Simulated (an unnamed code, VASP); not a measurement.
**Sn (linear Sn chain): VASP beside the unnamed code**

One calculation is typed for both programs; each brings its own data sets. How far apart do they land? The structure shown is the end of the unnamed-code relaxation below.

Calculated with the unnamed code; plane waves, with VASP 6.6.1 beside it; PBEsol.

### Step 1. The starting structure

The cell holds 1 atom: 1 Sn. Its edges and angles: a = 7.500 Å, b = 7.500 Å, c = 2.695 Å, α = 90.0°, β = 90.0°, γ = 90.0°. Vacuum lies along a and b. The structure's axis is c.

As a file:

```cif
data_structure
_symmetry_space_group_name_H-M 'P 1'
_symmetry_Int_Tables_number 1
_cell_length_a 7.5000
_cell_length_b 7.5000
_cell_length_c 2.6955
_cell_angle_alpha 90.000
_cell_angle_beta 90.000
_cell_angle_gamma 90.000
_cell_volume 151.62
loop_
_atom_site_label
_atom_site_type_symbol
_atom_site_fract_x
_atom_site_fract_y
_atom_site_fract_z
_atom_site_occupancy
Sn1 Sn 0.50000 0.50000 0.00000 1
```

### Step 2. The unnamed code: relaxation, PBEsol

The unnamed code runs on its default PAW (the set named soft_2) files.

This run makes the geometry at which the two programs are then compared.

Contents of input.yaml:

```yaml
crystal:
  lattice:
    - [7.5, 0.0, 0.0]
    - [0.0, 7.5, 0.0]
    - [0.0, 0.0, 2.5854]
  atoms:
    - { symbol: Sn, position: [0.5, 0.5, 0.0], spin: 0.5 }
magnetization:
  spin_polarized: true
kpoints:
  mp_grid: { grid: [1, 1, 31] }
scf:
  occupations: { method: fermi_dirac, width: 0.05 }
hamiltonian:
  xc: pbesol
relax:
  cell: { fix: [a, b, alpha, beta, gamma] }
  max_steps: 60
```

The run is started by

```bash
$ dft run input.yaml --threads 4 --pin off --max-ram 8192MiB --backend cpu --events-out ev --progress --plain --runs-dir out
```

Numbers of over 12 decimals in the logs are rounded to 6 here.

Log:

```text
Engine: dft, aarch64-unknown-linux-gnu
Pseudopotentials: kind: paw
Pseudopotential: Sn, paw, valence charge 14, recommended cutoff 420 eV (normal), Sn.paw
Functional definition: PBEsol
  exchange = pbesol_x
  correlation = pbesol_c
Crystal: 1 atoms, lattice volume = 145.429 Å³
Basis set: ecut = 420 eV, 2857 PW (Γ), exchange–correlation on 108×108×36 points (8 copies of the dense FFT grid, shifted against one another)
Bands: 12, of which v1, the nominal top of the filled ones, is band 7 counted from 1 (6 counted from 0)
Symmetry: 16 space group operations
Space group: P4/mmm (ITA 123), of the structure as read, at distance tolerance 5.3e-5 Å
Magnetic group: BNS 123.339 (UNI 999), of the structure as read, at distance tolerance 5.3e-5 Å
k-points: 16 of 31
Non-local potential: Sn, projectors of the file, l = 0: 2, l = 1: 2, l = 2: 2, l = 3: 2
PAW form: soft (Blöchl's): semilocal exchange-correlation on the pseudo side does not see the compensation charge
PAW frozen core: Sn, regenerated for the run's functional, and the local potential with it (the file was generated under x = pbe(κ = 0.804, μ = 0.219515), c = pbe(β = 0.066725))
PAW one-centre angular grid: Sn, 590 points (default); XC on 64 Gauss nodes
Initial density: superposition of atomic densities (neutral atoms: chi_scale 0, normalization atom)
Starting moments: Σ|m| = 0.5 μB on 1 of 1 site
Initial wavefunctions: pseudopotential atomic-orbital guess
Functional: x = pbesol(κ = 0.804, μ = 0.123457), c = pbesol(β = 0.046)
iter 1 solved again at ethr=1.34e-3 eV; its pass at ethr=3.10e-3 eV (dr2=1.87e-1 eV) is discarded
SCF iter   1: F=—  HF=-5948.206104 eV  |F-HF|=—  |Δ(HF+E_count)|=         —  Δρ=1.23e-2 (↑1.23e-2 ↓1.10e-2)  dr2=1.89e-1  dr2_m=1.57e-1  M=0.055 μB ∫|m|=0.055 μB  β_m=0.30  ethr=1.34e-3  ⟨swp⟩=1.0  Hψ=3453  notcnv=0
preconditioner: auto → none  [insulator: Δε(μ)=0.213 eV  Ē_g=9.006 eV  σ=0.050 eV  W_gap=0.52  n_scr=12 (ndim 8)  ℏωp=6.2 eV  f_vac=0.606  D(μ)=0.84/eV (n_scr^D=4)  ε∞_Penn≈1.5]
SCF iter   2: F=—  HF=-5948.170168 eV  |F-HF|=—  |Δ(HF+E_count)|=   3.59e-2  Δρ=8.42e-3 (↑8.42e-3 ↓7.81e-3)  dr2=6.58e-2  dr2_m=7.86e-2  M=0.046 μB ∫|m|=0.046 μB  β_m=0.30  ethr=1.34e-3  ⟨swp⟩=2.0  Hψ=481  notcnv=0
SCF iter   3: F=—  HF=-5948.152937 eV  |F-HF|=—  |Δ(HF+E_count)|=   1.72e-2  Δρ=5.59e-3 (↑5.31e-3 ↓5.59e-3)  dr2=8.41e-4  dr2_m=3.93e-2  M=0.038 μB ∫|m|=0.038 μB  β_m=0.30  ethr=4.70e-4  ⟨swp⟩=2.8  Hψ=708  notcnv=0
SCF iter   4: F=—  HF=-5948.156758 eV  |F-HF|=—  |Δ(HF+E_count)|=   3.82e-3  Δρ=3.91e-3 (↑3.78e-3 ↓3.91e-3)  dr2=1.60e-4  dr2_m=1.96e-2  M=0.032 μB ∫|m|=0.032 μB  β_m=0.30  ethr=6.01e-6  ⟨swp⟩=2.3  Hψ=699  notcnv=0
SCF iter   5: F=—  HF=-5948.158754 eV  |F-HF|=—  |Δ(HF+E_count)|=   2.00e-3  Δρ=2.73e-3 (↑2.70e-3 ↓2.73e-3)  dr2=2.85e-6  dr2_m=9.83e-3  M=0.026 μB ∫|m|=0.026 μB  β_m=0.30  ethr=1.15e-6  ⟨swp⟩=2.6  Hψ=544  notcnv=0
SCF iter   6: F=—  HF=-5948.159762 eV  |F-HF|=—  |Δ(HF+E_count)|=   1.01e-3  Δρ=1.92e-3 (↑1.92e-3 ↓1.92e-3)  dr2=2.60e-7  dr2_m=4.93e-3  M=0.022 μB ∫|m|=0.022 μB  β_m=0.30  ethr=2.04e-8  ⟨swp⟩=2.3  Hψ=614  notcnv=0
SCF iter   7: F=—  HF=-5948.160290 eV  |F-HF|=—  |Δ(HF+E_count)|=   5.28e-4  Δρ=1.36e-3 (↑1.36e-3 ↓1.36e-3)  dr2=2.28e-8  dr2_m=2.48e-3  M=0.018 μB ∫|m|=0.018 μB  β_m=0.30  ethr=1.86e-9  ⟨swp⟩=2.8  Hψ=664  notcnv=0
Mixer restart at iter 7: flushing history
spin-set hold released at iteration 7 (site moments contracting): the magnetisation degrees of freedom join the quasi-Newton model from the next iteration; the mixer history was flushed
SCF iter   8: F=—  HF=-5948.160571 eV  |F-HF|=—  |Δ(HF+E_count)|=   2.81e-4  Δρ=9.67e-4 (↑9.67e-4 ↓9.67e-4)  dr2=9.88e-9  dr2_m=1.25e-3  M=0.015 μB ∫|m|=0.015 μB  β_m=0.65  ethr=1.63e-10  ⟨swp⟩=3.5  Hψ=782  notcnv=0
SCF iter   9: F=—  HF=-5948.160915 eV  |F-HF|=—  |Δ(HF+E_count)|=   3.43e-4  Δρ=4.27e-5 (↑4.26e-5 ↓4.27e-5)  dr2=1.14e-9  dr2_m=2.43e-6  M=0.005 μB ∫|m|=0.005 μB  β_m=0.82  ethr=7.06e-11  ⟨swp⟩=4.0  Hψ=912  notcnv=0
SCF iter  10: F=—  HF=-5948.160926 eV  |F-HF|=—  |Δ(HF+E_count)|=   1.17e-5  Δρ=2.25e-5 (↑2.25e-5 ↓2.24e-5)  dr2=3.85e-10  dr2_m=6.74e-7  M=0.002 μB ∫|m|=0.003 μB  β_m=0.91  ethr=8.16e-12  ⟨swp⟩=5.2  Hψ=1252  notcnv=0
SCF iter  11: F=—  HF=-5948.160931 eV  |F-HF|=—  |Δ(HF+E_count)|=   4.23e-6  Δρ=1.54e-6 (↑1.50e-6 ↓1.54e-6)  dr2=3.26e-9  dr2_m=2.37e-9  M=0.000 μB ∫|m|=0.000 μB  β_m=0.95  ethr=2.75e-12  ⟨swp⟩=5.2  Hψ=1248  notcnv=0
SCF iter  12: F=—  HF=-5948.160931 eV  |F-HF|=—  |Δ(HF+E_count)|=   1.70e-8  Δρ=7.13e-7 (↑6.89e-7 ↓7.13e-7)  dr2=2.81e-9  dr2_m=4.84e-11  M=0.000 μB ∫|m|=0.000 μB  β_m=0.76  ethr=2.75e-12  ⟨swp⟩=4.0  Hψ=1012  notcnv=0
SCF iter  13: F=-5948.160931 eV  HF=-5948.160931 eV  |F-HF|=3.09e-11  |Δ(HF+E_count)|=   1.47e-9  Δρ=8.69e-8 (↑8.65e-8 ↓8.69e-8)  dr2=2.73e-13  dr2_m=9.96e-12  M=0.000 μB ∫|m|=0.000 μB  ethr=2.75e-12  ⟨swp⟩=3.0  Hψ=964  notcnv=0
[...]
SCF iter   2: F=—  HF=-5948.206942 eV  |F-HF|=—  |Δ(HF+E_count)|=   5.52e-7  Δρ=1.51e-5 (↑1.51e-5 ↓9.35e-6)  dr2=1.13e-6  dr2_m=3.53e-8  M=0.000 μB ∫|m|=0.000 μB  β_m=0.54  ethr=1.88e-8  ⟨swp⟩=1.1  Hψ=395  notcnv=0
SCF iter   3: F=—  HF=-5948.206942 eV  |F-HF|=—  |Δ(HF+E_count)|=   3.34e-7  Δρ=2.81e-6 (↑2.81e-6 ↓1.96e-6)  dr2=6.06e-8  dr2_m=1.33e-9  M=0.000 μB ∫|m|=0.000 μB  β_m=0.57  ethr=8.04e-9  ⟨swp⟩=1.9  Hψ=438  notcnv=0
SCF iter   4: F=—  HF=-5948.206942 eV  |F-HF|=—  |Δ(HF+E_count)|=   4.78e-9  Δρ=1.29e-6 (↑1.29e-6 ↓1.11e-6)  dr2=1.17e-8  dr2_m=1.31e-10  M=0.000 μB ∫|m|=0.000 μB  β_m=0.79  ethr=4.33e-10  ⟨swp⟩=2.0  Hψ=460  notcnv=0
iter 5 did not close the SCF: its close was put off for a magnetic moment that had not settled (scf_convergence_deferred on its scf_iter line)
SCF iter   5: F=-5948.206942 eV  HF=-5948.206942 eV  |F-HF|=2.83e-10  |Δ(HF+E_count)|=   1.97e-9  Δρ=2.27e-7 (↑2.27e-7 ↓1.85e-7)  dr2=3.04e-10  dr2_m=1.63e-11  M=0.000 μB ∫|m|=0.000 μB  β_m=0.89  ethr=4.98e-11  ⟨swp⟩=4.0  Hψ=1033  notcnv=0
SCF iter   6: F=-5948.206942 eV  HF=-5948.206942 eV  |F-HF|=1.55e-11  |Δ(HF+E_count)|=  5.53e-10  Δρ=6.94e-8 (↑6.94e-8 ↓5.63e-8)  dr2=7.68e-12  dr2_m=3.79e-12  M=0.000 μB ∫|m|=0.000 μB  ethr=2.17e-12  ⟨swp⟩=1.1  Hψ=970  notcnv=0
the starting moments were not kept: the SCF closed with an absolute magnetisation of 1.5e-5 μB, where they sum to 0.5 μB in size (1 site). That is at most 0.1 of that sum. Measured as dr2_m measures the in/out step, that magnetisation stands 1.7e-11 eV from none, at or under the dr2_threshold of 7.0e-9 eV: it is no larger than a step whose dr2_m would equal this threshold.
SCF 4 converged in 6 iterations: F = -5948.206942 eV  dr2 = 7.68e-12
relax step   4: F+E_penalty+E_count = -5948.20694177 eV  Δ(F+E_penalty+E_count) = -4.616e-5 eV  max|allowed force component| = 0.000e0 eV/Å  Δτ_max = 0.0000 Å  P = +0.143 GPa  Ω = 152.246 Å³  energy of the carried Pulay correction = +7.750e-6 eV  fix = [a, b, alpha, beta, gamma]  reactions: a +0.237, b +0.237 GPa  (6 SCF iters, dr2 threshold 6.98e-9 eV, accepted)
[...]
relax step   5: F+E_penalty+E_count = -5948.20704281 eV  Δ(F+E_penalty+E_count) = -1.010e-4 eV  max|allowed force component| = 0.000e0 eV/Å  Δτ_max = 0.0000 Å  P = +0.164 GPa  Ω = 151.622 Å³  energy of the carried Pulay correction = +4.587e-5 eV  fix = [a, b, alpha, beta, gamma]  reactions: a +0.238, b +0.238 GPa  (7 SCF iters, accepted)
[...]
relax step   6: F+E_penalty+E_count = -5948.20699596 eV  Δ(F+E_penalty+E_count) = +4.686e-5 eV  max|allowed force component| = 0.000e0 eV/Å  Δτ_max = 0.0000 Å  P = +0.164 GPa  Ω = 151.622 Å³  fix = [a, b, alpha, beta, gamma]  reactions: a +0.238, b +0.238 GPa  stress off target by 1.75e-2 GPa on what of the cell is left free  SCF on the basis re-selected at this cell (its energy is not comparable with the rows above)  (4 SCF iters)
basis re-selected at this cell: Δ(F+E_penalty+E_count) = +4.686e-5 eV, ΔP = +0.000 GPa vs the last step (what re-selecting the basis moved, of the pressure what is left beyond the Pulay correction that the steps carried, after the strain that the cell walked since its last selection, with what the two solves' SCF thresholds leave and, on support functions, any second-order correction that the steps lacked; it is no measure of the basis error at this ecutwfc). This SCF's stress stands 1.75e-2 GPa from its target on what of the cell is left free (relax.cell.stress_tol is 5.00e-2 GPa) and its largest allowed force component is 0.00e0 eV/Å (relax.f_tol is 1.00e-2 eV/Å): [rest of the remark cut]
SCF converged after 4 iterations
Magnetization: 0.0000 μB (7.0000 up, 7.0000 down)
Absolute magnetization: 0.0000 μB (∫|ρ↑−ρ↓|, with the PAW one-centre terms)
Spin contamination: 0.0000 ħ² per cell (⟨S²⟩ above its minimum at these occupations)
Per-site moments (μB) at R_I (Å): [(2.1231957822335435e-6, 1.111891)]
Free energy (F): -5948.206996 eV
Harris-Foulkes:  -5948.206996 eV  (|F-HF|=2.09e-11)
Internal energy: -5948.194893 eV  (E = F + TS)
E sigma→0 (E₀):  -5948.200944 eV
Entropy (-TS):   -0.012103 eV (-12.103 meV/atom)
Fermi energy:    -1.783249 eV
--- Per-component energies (eV) ---
  E_band       = -252.623808
  E_kinetic    = 186.019016
  E_local      = -2519.578024  (includes V_loc(G=0)·N_el)
  E_nonlocal   = -30.767196
  E_hartree    = 1279.694288
  E_xc         = -377.941272
  E_vxc        = -94.992521  (∫ρ·V_xc dr)
  E_paw        = -4063.793755  (= ΣΔE_a)
  E_vpaw       = -352.693592  (= ΣTr[D̂ρ^β])
  E_aug_tail   = -0.000000  (compensation charges beyond the density's cutoff)
  E_ewald      = -422.112788
  E_core_change = 0.284840  (= ΣΔE_core)
  E_smearing   = -0.012103  (= −TS)
  E_closure    = 0.000000  (closes the sum)
  Σ components = -5948.206996   (vs F -5948.206996, Δ=0.00e0)
--- Forces (eV/Å), atoms counted from 1 ---
  atom   1  Sn     0.00000000     0.00000000     0.00000000
  max |Σ_I F_I| component: 0.00e0 eV/Å
--- Stress (GPa, compression-positive) ---
        0.237956       0.000000       0.000000
        0.000000       0.237956       0.000000
        0.000000       0.000000       0.017510
  P = ⅓ Tr σ = 0.1645 GPa (1.645 kbar)
--- Relaxed structure (4 steps of the walk, 4 accepted, 2 SCFs on fresh bases) ---
  F+E_penalty+E_count = -5948.20699596 eV   max|allowed force component| = 0.000e0 eV/Å   (the final SCF, on the basis selected at the relaxed cell)
  cell:  # Å, volume = 151.6215 Å³
    - [7.5, 0.0, 0.0]
    - [0.0, 7.5, 0.0]
    - [0.0, 0.0, 2.695494]
  atoms:
    - { symbol: Sn, position: [0.5, 0.5, 0.0] }
```

Run time: 7.5 s. Hardware: 4 threads of Arm Neoverse V1, shared host.

### Step 3. VASP: single point, PBEsol

The same cell, functional, mesh and smearing now go to VASP, with its own data sets.

Lines of VASP's logs that name or quote its potential files are left out.

Contents of INCAR:

```
SYSTEM = Sn
PREC = Accurate
ENCUT = 500
EDIFF = 1E-06
NELM = 200
ISMEAR = -1
SIGMA = 0.05
LREAL = .FALSE.
ALGO = Normal
GGA = PS
NBANDS = 13
ISPIN = 2
MAGMOM = 0
LORBIT = 11
LWAVE = .FALSE.
LCHARG = .FALSE.
ISIF = 2
LASPH = .TRUE.
GGA_COMPAT = .FALSE.
```

Contents of POSCAR:

```
Sn
1.0
    7.5000000000      0.0000000000      0.0000000000
    0.0000000000      7.5000000000      0.0000000000
    0.0000000000      0.0000000000      2.6954941938
Sn
1
Direct
    0.5000000000      0.5000000000      0.0000000000
```

Contents of KPOINTS:

```
Automatic mesh
0
Gamma
1 1 31
0 0 0
```

Potentials, in the order of the species: Sn_d (PBE family, release 64).

The run is started by

```bash
$ mpirun -np 1 vasp_std
```

Log:

```text
[banner, memory and clock lines left out]
running    1 mpi-ranks, on    1 nodes
 distrk:  each k-point on    1 cores,    1 groups
 distr:  one band on    1 cores,    1 groups

 POSCAR found type information on POSCAR Sn
 POSCAR found :  1 types and       1 ions
|                                                                             |
|               ----> ADVICE to this user running VASP <----                  |
|                                                                             |
|     You enforced a specific xc type in the INCAR file but a different       |
|     [... a line on the potential file left out ...]
|     I HOPE YOU KNOW WHAT YOU ARE DOING!                                     |
|                                                                             |

 LDA part: xc-table for (Slater+PW92), standard interpolation
 POSCAR, INCAR and KPOINTS ok, starting setup
 FFT: planning ... GRIDC
 FFT: planning ... GRID_SOFT
 FFT: planning ... GRID
 WAVECAR not read
 entering main loop
       N       E                     dE             d eps       ncg     rms          rms(c)
DAV:   1     0.728449217980E+02    0.72845E+02   -0.66591E+03   904   0.864E+02
DAV:   2     0.253986233758E+01   -0.70305E+02   -0.66852E+02   936   0.205E+02
DAV:   3    -0.259427543612E+01   -0.51341E+01   -0.51011E+01   982   0.687E+01
DAV:   4    -0.275598674648E+01   -0.16171E+00   -0.16163E+00   990   0.135E+01
DAV:   5    -0.276492512465E+01   -0.89384E-02   -0.89383E-02  1325   0.294E+00    0.171E+00
DAV:   6    -0.270733542435E+01    0.57590E-01   -0.30894E-02   912   0.149E+00    0.888E-01
DAV:   7    -0.268566006151E+01    0.21675E-01   -0.41224E-02   862   0.159E+00    0.152E-01
DAV:   8    -0.268656928362E+01   -0.90922E-03   -0.38354E-03   912   0.408E-01    0.750E-02
DAV:   9    -0.268654000529E+01    0.29278E-04   -0.42910E-04  1038   0.129E-01    0.333E-02
DAV:  10    -0.268678299179E+01   -0.24299E-03   -0.10338E-04   850   0.766E-02    0.224E-02
DAV:  11    -0.268710157033E+01   -0.31858E-03   -0.78866E-05   832   0.613E-02    0.787E-03
DAV:  12    -0.268716079057E+01   -0.59220E-04   -0.14005E-05   857   0.479E-02    0.358E-03
DAV:  13    -0.268716965890E+01   -0.88683E-05   -0.16970E-06   872   0.820E-03    0.222E-03
DAV:  14    -0.268717949490E+01   -0.98360E-05   -0.65900E-07   800   0.747E-03    0.117E-03
DAV:  15    -0.268718391903E+01   -0.44241E-05   -0.31155E-07   576   0.412E-03    0.449E-04
DAV:  16    -0.268718413783E+01   -0.21879E-06   -0.29899E-08   606   0.143E-03
   1 F= -.26871841E+01 E0= -.26812072E+01  d E =-.119539E-01  mag=     0.0000
```

Hardware: 1 MPI rank of Intel Xeon 6975P-C (Granite Rapids), shared host.

Parts of OUTCAR (step 3):

```text
ion  position               nearest neighbor table
   1  0.500  0.500  0.000-

  LATTYP: Found a simple tetragonal cell.
 ALAT       =     7.5000000000
 C/A-ratio  =     0.3593992258

 Subroutine GETGRP returns: Found 16 space group operations
 (whereof 16 operations were pure point group operations)

The static configuration has the point symmetry D_4h.

 Found     16 irreducible k-points:

   k-points           NKPTS =     16   k-points in BZ     NKDIM =     16   number of bands    NBANDS=     13

   dimension x,y,z NGX =    56 NGY =   56 NGZ =   20
   dimension x,y,z NGXF=   112 NGYF=  112 NGZF=   40

   ENCUT  =  500.0 eV  36.75 Ry    6.06 a.u.  13.67 13.67  4.91*2*pi/ulx,y,z

   NELECT =      14.0000    total number of electrons

 k-points in reciprocal lattice and weights: Automatic mesh
   0.00000000  0.00000000  0.00000000       0.032
   0.00000000  0.00000000  0.03225806       0.065
   0.00000000  0.00000000  0.06451613       0.065
   0.00000000  0.00000000  0.09677419       0.065
   0.00000000  0.00000000  0.12903226       0.065
   0.00000000  0.00000000  0.16129032       0.065
   0.00000000  0.00000000  0.19354839       0.065
   0.00000000  0.00000000  0.22580645       0.065
   0.00000000  0.00000000  0.25806452       0.065
[...]
0.00000000  0.00000000  0.45161290       0.065
   0.00000000  0.00000000  0.48387097       0.065

 average (electrostatic) potential at core
       1-108.9455

 E-fermi :  -2.2796

 spin component 1
 k-point     1 :       0.0000    0.0000    0.0000
  band No.  band energies     occupation
    ...
      4     -23.3227      1.00000
      5     -23.3227      1.00000
      6     -10.7957      1.00000
      7      -3.1872      1.00000
      8      -3.1872      1.00000
      9       0.8978      0.00000
     10       2.2254      0.00000
     11       3.5347      0.00000
     12       4.2098      0.00000
     13       4.2098      0.00000

 k-point     2 :       0.0000    0.0000    0.0323
  band No.  band energies     occupation
    ...
      4     -23.3265      1.00000
      5     -23.3265      1.00000
      6     -10.7744      1.00000
      7      -3.1623      1.00000
      8      -3.1623      1.00000
      9       0.9186      0.00000
     10       2.2465      0.00000
     11       3.5552      0.00000
     12       4.2319      0.00000
     13       4.2319      0.00000

 k-point     3 :       0.0000    0.0000    0.0645
  band No.  band energies     occupation
    ...
      4     -23.3379      1.00000
      5     -23.3379      1.00000
      6     -10.7105      1.00000
      7      -3.0879      1.00000
      8      -3.0879      1.00000
      9       0.9810      0.00000
     10       2.3096      0.00000
     11       3.6167      0.00000
     12       4.2979      0.00000
     13       4.2979      0.00000

 k-point     4 :       0.0000    0.0000    0.0968
  band No.  band energies     occupation
    ...
      4     -23.3564      1.00000
      5     -23.3564      1.00000
      6     -10.6034      1.00000
      7      -2.9645      1.00000
      8      -2.9645      1.00000
      9       1.0848      0.00000
     10       2.4149      0.00000
     11       3.7193      0.00000
     12       4.4079      0.00000
     13       4.4079      0.00000

 k-point     5 :       0.0000    0.0000    0.1290
  band No.  band energies     occupation
    ...
      4     -23.3810      1.00000
      5     -23.3810      1.00000
      6     -10.4526      1.00000
      7      -2.7931      0.99997
      8      -2.7931      0.99997
      9       1.2297      0.00000
     10       2.5623      0.00000
     11       3.8629      0.00000
     12       4.5614      0.00000
     13       4.5614      0.00000

 k-point     6 :       0.0000    0.0000    0.1613
  band No.  band energies     occupation
    ...
      4     -23.4107      1.00000
      5     -23.4107      1.00000
      6     -10.2569      1.00000
      7      -2.5751      0.99729
      8      -2.5751      0.99729
      9       1.4147      0.00000
     10       2.7518      0.00000
     11       4.0476      0.00000
     12       4.7581      0.00000
     13       4.7581      0.00000

  Total        0.2110094      0.2110094     -0.0327330      0.0000000     -0.0000000      0.0000000
  in kB        2.2297255      2.2297255     -0.3458884      0.0000000     -0.0000000      0.0000000
  external PRESSURE =       1.3711875 kB  Pullay stress =       0.0000000 kB

  energy-cutoff  :      500.00
  volume of cell :      151.62
      direct lattice vectors                 reciprocal lattice vectors
     7.500000000  0.000000000  0.000000000     0.133333333  0.000000000  0.000000000
     0.000000000  7.500000000  0.000000000     0.000000000  0.133333333  0.000000000
     0.000000000  0.000000000  2.695494194     0.000000000  0.000000000  0.370989484

 POSITION                                       TOTAL-FORCE (eV/Angst)
 -----------------------------------------------------------------------------------
      3.75000      3.75000      0.00000         0.000000      0.000000      0.000000
 -----------------------------------------------------------------------------------
    total drift:                                0.000000      0.000000      0.000000

  FREE ENERGIE OF THE ION-ELECTRON SYSTEM (eV)
  ---------------------------------------------------
  free  energy   TOTEN  =        -2.6871841378 eV

  energy  without entropy=       -2.6752301916  energy(sigma->0) =       -2.68120716

 total charge
# of ion       s       p       d       tot
------------------------------------------
    1        1.269   0.998   9.945  12.213

 magnetization (x)
# of ion       s       p       d       tot
------------------------------------------
    1        0.000  -0.000   0.000   0.000

[... 5 further parts left out ...]
```

### Step 4. Comparison

Known differences besides the potentials themselves: the cutoff is 420 eV in the unnamed code and 500 eV in VASP; the unnamed code makes its cores anew for this functional, VASP keeps those of its PBE data sets; the unnamed code's pressure holds a Pulay correction, VASP's none. Total energies have different zeros and are not compared.

The two programs side by side:

| quantity | unnamed code | VASP | difference |
| --- | --- | --- | --- |
| pressure (GPa) | 0.16 | 0.14 | +0.03 |

### Step 5. Outcome

```
difference in pressure (single point, PBEsol) : 0.027 GPa
```

The difference in pressure is 0.027 GPa (single point, PBEsol), within the 1 GPa picked in this series as the mark of a large difference. Such differences can come from data sets, numerical settings and the points named under the comparisons, not from the functional's error against experiment.

[Lines on the potential files, build, host, timing and source positions are cut from VASP's logs without a mark.]

[Logs are printed without paths, hosts, clocks, repeated set-up lines and the standing remarks that a program may print on its own settings, such as how far it seeks lower states.]

[Hosts, paths, dates, database ids (printed as entryN), source tags and the programs' standing remarks are cut or masked in the printed files.]

[VASP runs that did not converge can be left out without a line of their own.]
